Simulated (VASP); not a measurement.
Consider the following.

```
CaO
1.0
    3.42189     0.00000     0.00000
    0.00000     3.42189     0.00000
    0.00000     0.00000    29.60918
O Ca
6 6
Direct
  0.00000   0.50000   0.29683
  0.00000   0.50000   0.45917
  0.50000   0.00000   0.37650
  0.00000   0.50000   0.62350
  0.50000   0.00000   0.54083
  0.50000   0.00000   0.70317
  0.50000   0.00000   0.29626
  0.00000   0.50000   0.37685
  0.50000   0.00000   0.45898
  0.00000   0.50000   0.54102
  0.50000   0.00000   0.62315
  0.00000   0.50000   0.70374
```

These are PBE GGA, VASP's PBE PAW potentials (set 64) (plane waves; VASP) values and carry that method's errors. Settings: PREC = Normal, 450 eV cut-off, 6×6×1 Γ-centred mesh, Gaussian smearing of 0.050 eV, potentials O Ca_sv.

What does the run give for the energy per atom (σ→0), band gap (on the k-mesh) with the smallest direct gap where there is one?

- band gap (on the k-mesh): 2.95 eV
- smallest direct gap (on the k-mesh): 2.95 eV
- energy per atom (σ→0): -6327 meV/atom

Total energies compare only between runs with the same potentials, cut-off and functional.

The cell is a thin slab with vacuum, built from CaO (rock salt): (100) face.
